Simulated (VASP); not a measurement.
OSZICAR of a VASP run on In$_{31}$P$_{31}$:

OSZICAR:
```
...
RMM:   8    -0.254717673206E+03    0.26249E-05   -0.11269E-04   590   0.144E-02    0.807E-03
RMM:   9    -0.254717671420E+03    0.17857E-05   -0.14455E-05   389   0.765E-03
   8 F= -.25471767E+03 E0= -.25471765E+03  d E =-.292172E-01  mag=     3.0000
       N       E                     dE             d eps       ncg     rms          rms(c)
DAV:   1    -0.254725096475E+03   -0.74233E-02   -0.32657E-01   680   0.884E-01    0.233E-01
RMM:   2    -0.254726889269E+03   -0.17928E-02   -0.18787E-02   628   0.275E-01    0.635E-02
RMM:   3    -0.254727257205E+03   -0.36794E-03   -0.35621E-03   645   0.128E-01    0.661E-02
RMM:   4    -0.254727313602E+03   -0.56397E-04   -0.77501E-04   714   0.572E-02    0.671E-02
RMM:   5    -0.254727284969E+03    0.28633E-04   -0.91680E-05   561   0.221E-02    0.535E-02
RMM:   6    -0.254727259271E+03    0.25698E-04   -0.15937E-04   588   0.177E-02    0.185E-02
RMM:   7    -0.254727264202E+03   -0.49306E-05   -0.43027E-05   474   0.105E-02
   9 F= -.25472726E+03 E0= -.25472724E+03  d E =-.959278E-02  mag=     3.0000
       N       E                     dE             d eps       ncg     rms          rms(c)
DAV:   1    -0.254721653098E+03    0.56062E-02   -0.29322E+00   628   0.265E+00    0.730E-01
RMM:   2    -0.254738079384E+03   -0.16426E-01   -0.17202E-01   628   0.828E-01    0.196E-01
RMM:   3    -0.254741661709E+03   -0.35823E-02   -0.34155E-02   648   0.388E-01    0.218E-01
RMM:   4    -0.254742095984E+03   -0.43428E-03   -0.63650E-03   715   0.171E-01    0.216E-01
RMM:   5    -0.254741868085E+03    0.22790E-03   -0.85450E-04   652   0.664E-02    0.180E-01
RMM:   6    -0.254741621636E+03    0.24645E-03   -0.98271E-04   631   0.478E-02    0.771E-02
RMM:   7    -0.254741695821E+03   -0.74185E-04   -0.77466E-04   636   0.383E-02    0.481E-02
RMM:   8    -0.254741656176E+03    0.39645E-04   -0.78628E-05   554   0.186E-02    0.273E-02
RMM:   9    -0.254741646474E+03    0.97018E-05   -0.30016E-04   651   0.214E-02    0.269E-02
RMM:  10    -0.254741634243E+03    0.12231E-04   -0.31088E-05   426   0.101E-02    0.674E-03
RMM:  11    -0.254741634770E+03   -0.52633E-06   -0.18410E-05   407   0.562E-03
  10 F= -.25474163E+03 E0= -.25474161E+03  d E =-.239633E-01  mag=     3.0000
       N       E                     dE             d eps       ncg     rms          rms(c)
DAV:   1    -0.254746600338E+03   -0.49661E-02   -0.35073E-01   670   0.968E-01    0.279E-01
RMM:   2    -0.254748597964E+03   -0.19976E-02   -0.21830E-02   628   0.302E-01    0.688E-02
RMM:   3    -0.254749002801E+03   -0.40484E-03   -0.41340E-03   644   0.142E-01    0.707E-02
RMM:   4    -0.254749060982E+03   -0.58181E-04   -0.87557E-04   711   0.641E-02    0.699E-02
RMM:   5    -0.254749015539E+03    0.45442E-04   -0.13077E-04   601   0.267E-02    0.451E-02
RMM:   6    -0.254749008519E+03    0.70205E-05   -0.24599E-04   627   0.232E-02    0.148E-02
RMM:   7    -0.254749004225E+03    0.42937E-05   -0.25191E-05   423   0.113E-02
  11 F= -.25474900E+03 E0= -.25474898E+03  d E =-.736946E-02  mag=     3.0000
       N       E                     dE             d eps       ncg     rms          rms(c)
DAV:   1    -0.254746258301E+03    0.27502E-02   -0.10421E+00   628   0.167E+00    0.483E-01
RMM:   2    -0.254752267826E+03   -0.60095E-02   -0.65369E-02   628   0.522E-01    0.119E-01
RMM:   3    -0.254753484424E+03   -0.12166E-02   -0.12342E-02   644   0.245E-01    0.124E-01
RMM:   4    -0.254753656379E+03   -0.17196E-03   -0.25958E-03   706   0.111E-01    0.124E-01
RMM:   5    -0.254753530261E+03    0.12612E-03   -0.38612E-04   633   0.468E-02    0.828E-02
RMM:   6    -0.254753499565E+03    0.30695E-04   -0.67441E-04   632   0.389E-02    0.247E-02
RMM:   7    -0.254753499290E+03    0.27515E-06   -0.76311E-05   564   0.192E-02
  12 F= -.25475350E+03 E0= -.25475348E+03  d E =-.118645E-01  mag=     3.0000
       N       E                     dE             d eps       ncg     rms          rms(c)
DAV:   1    -0.254755607293E+03   -0.21077E-02   -0.46547E-01   660   0.111E+00    0.301E-01
RMM:   2    -0.254758231439E+03   -0.26241E-02   -0.28422E-02   628   0.342E-01    0.876E-02
RMM:   3    -0.254758775612E+03   -0.54417E-03   -0.55671E-03   658   0.161E-01    0.846E-02
RMM:   4    -0.254758825277E+03   -0.49665E-04   -0.95767E-04   664   0.701E-02    0.750E-02
RMM:   5    -0.254758773265E+03    0.52012E-04   -0.24058E-04   631   0.350E-02    0.414E-02
RMM:   6    -0.254758778622E+03   -0.53566E-05   -0.19669E-04   623   0.235E-02    0.151E-02
RMM:   7    -0.254758775294E+03    0.33283E-05   -0.26256E-05   423   0.111E-02
  13 F= -.25475878E+03 E0= -.25475875E+03  d E =-.527600E-02  mag=     3.0000
       N       E                     dE             d eps       ncg     rms          rms(c)
DAV:   1    -0.254758446197E+03    0.33243E-03   -0.26697E-01   675   0.840E-01    0.227E-01
RMM:   2    -0.254759958659E+03   -0.15125E-02   -0.16295E-02   628   0.259E-01    0.655E-02
RMM:   3    -0.254760257371E+03   -0.29871E-03   -0.31103E-03   651   0.122E-01    0.632E-02
RMM:   4    -0.254760286456E+03   -0.29084E-04   -0.56000E-04   670   0.538E-02    0.567E-02
RMM:   5    -0.254760256487E+03    0.29969E-04   -0.13275E-04   616   0.263E-02    0.311E-02
RMM:   6    -0.254760258933E+03   -0.24462E-05   -0.11602E-04   584   0.178E-02    0.115E-02
RMM:   7    -0.254760256371E+03    0.25615E-05   -0.15068E-05   396   0.835E-03
  14 F= -.25476026E+03 E0= -.25476023E+03  d E =-.675708E-02  mag=     3.0000
       N       E                     dE             d eps       ncg     rms          rms(c)
DAV:   1    -0.254762972528E+03   -0.27136E-02   -0.31035E-01   644   0.972E-01    0.303E-01
RMM:   2    -0.254764781326E+03   -0.18088E-02   -0.21328E-02   628   0.307E-01    0.724E-02
RMM:   3    -0.254765196583E+03   -0.41526E-03   -0.43721E-03   661   0.146E-01    0.735E-02
RMM:   4    -0.254765220228E+03   -0.23645E-04   -0.70078E-04   679   0.627E-02    0.632E-02
RMM:   5    -0.254765183410E+03    0.36818E-04   -0.17340E-04   625   0.297E-02    0.311E-02
RMM:   6    -0.254765188464E+03   -0.50542E-05   -0.11707E-04   617   0.191E-02    0.119E-02
RMM:   7    -0.254765186092E+03    0.23714E-05   -0.15776E-05   389   0.878E-03
  15 F= -.25476519E+03 E0= -.25476516E+03  d E =-.492972E-02  mag=     3.0000
       N       E                     dE             d eps       ncg     rms          rms(c)
DAV:   1    -0.254765100593E+03    0.87871E-04   -0.72054E-02   744   0.469E-01    0.147E-01
RMM:   2    -0.254765529807E+03   -0.42921E-03   -0.50599E-03   628   0.149E-01    0.347E-02
RMM:   3    -0.254765626604E+03   -0.96797E-04   -0.10315E-03   661   0.709E-02    0.361E-02
RMM:   4    -0.254765631994E+03   -0.53896E-05   -0.16591E-04   665   0.305E-02    0.314E-02
RMM:   5    -0.254765622782E+03    0.92113E-05   -0.40717E-05   509   0.145E-02
  16 F= -.25476562E+03 E0= -.25476560E+03  d E =-.536641E-02  mag=     3.0000
       N       E                     dE             d eps       ncg     rms          rms(c)
DAV:   1    -0.254765993817E+03   -0.36182E-03   -0.21414E-01   628   0.803E-01    0.248E-01
RMM:   2    -0.254767198272E+03   -0.12045E-02   -0.14406E-02   628   0.252E-01    0.588E-02
RMM:   3    -0.254767495365E+03   -0.29709E-03   -0.30983E-03   670   0.121E-01    0.621E-02
RMM:   4    -0.254767509938E+03   -0.14573E-04   -0.46484E-04   675   0.507E-02    0.534E-02
RMM:   5    -0.254767480238E+03    0.29700E-04   -0.11841E-04   614   0.244E-02    0.276E-02
RMM:   6    -0.254767483090E+03   -0.28521E-05   -0.93460E-05   603   0.167E-02
  17 F= -.25476748E+03 E0= -.25476746E+03  d E =-.186031E-02  mag=     3.0000
       N       E                     dE             d eps       ncg     rms          rms(c)
DAV:   1    -0.254767477447E+03    0.27908E-05   -0.12652E-04   712   0.209E-02    0.120E-02
RMM:   2    -0.254767476400E+03    0.10475E-05   -0.20588E-05   380   0.824E-03    0.483E-03
RMM:   3    -0.254767476545E+03   -0.14539E-06   -0.65412E-06   360   0.502E-03    0.277E-03
RMM:   4    -0.254767476562E+03   -0.17038E-07   -0.14676E-06   340   0.264E-03
  18 F= -.25476748E+03 E0= -.25476745E+03  d E =-.185378E-02  mag=     3.0000
       N       E                     dE             d eps       ncg     rms          rms(c)
DAV:   1    -0.254767745028E+03   -0.26848E-03   -0.66375E-02   628   0.444E-01    0.151E-01
RMM:   2    -0.254768144726E+03   -0.39970E-03   -0.47418E-03   628   0.142E-01    0.350E-02
RMM:   3    -0.254768231458E+03   -0.86732E-04   -0.94395E-04   658   0.670E-02    0.313E-02
RMM:   4    -0.254768237194E+03   -0.57357E-05   -0.15832E-04   654   0.290E-02    0.274E-02
RMM:   5    -0.254768227337E+03    0.98575E-05   -0.45205E-05   524   0.142E-02
  19 F= -.25476823E+03 E0= -.25476820E+03  d E =-.750774E-03  mag=     3.0000
       N       E                     dE             d eps       ncg     rms          rms(c)
DAV:   1    -0.254768230351E+03    0.68429E-05   -0.58177E-05   627   0.134E-02    0.615E-03
RMM:   2    -0.254768228864E+03    0.14872E-05   -0.61441E-06   355   0.476E-03    0.388E-03
RMM:   3    -0.254768228447E+03    0.41737E-06   -0.27213E-06   314   0.272E-03    0.207E-03
RMM:   4    -0.254768228459E+03   -0.12689E-07   -0.72513E-07   192   0.193E-03
  20 F= -.25476823E+03 E0= -.25476820E+03  d E =-.751897E-03  mag=     3.0000
       N       E                     dE             d eps       ncg     rms          rms(c)
DAV:   1    -0.254768382440E+03   -0.15399E-03   -0.19259E-02   628   0.244E-01    0.826E-02
RMM:   2    -0.254768486653E+03   -0.10421E-03   -0.13287E-03   628   0.768E-02    0.199E-02
RMM:   3    -0.254768510783E+03   -0.24130E-04   -0.27159E-04   662   0.364E-02    0.174E-02
RMM:   4    -0.254768511700E+03   -0.91618E-06   -0.42566E-05   496   0.155E-02
  21 F= -.25476851E+03 E0= -.25476849E+03  d E =-.283240E-03  mag=     3.0000
```

Task: Which electronic solver shows in the log?

Result: Each ionic step shown in full opens with one blocked Davidson step (DAV) and goes on with RMM-DIIS (RMM). The INCAR had ALGO = Fast.

Task: How was spin treated?

Result: Collinear spin (ISPIN = 2): the summary line carries one mag value, 3.00 μB in the cell.

Task: Can the final energy be trusted as converged?

Result: Self-consistency was reached. It stopped with EDIFF = 1E-5, NELM = 100, NSW = 60 and EDIFFG = -0.03 after 21 ionic steps (PBE GGA, plane waves, VASP's PBE PAW potentials (set 64)). The cell is charged, with a uniform compensating background. The supercell is sampled at Γ alone, which is coarse: total energies, pressure and levels can be off, energies of defects by several tenths of an eV.

The cell is a supercell with a defect, built from InP (zinc blende): vac_In-vac_P, charge +1. The total moment is imposed (NUPDOWN), so this need not be the lowest spin state.
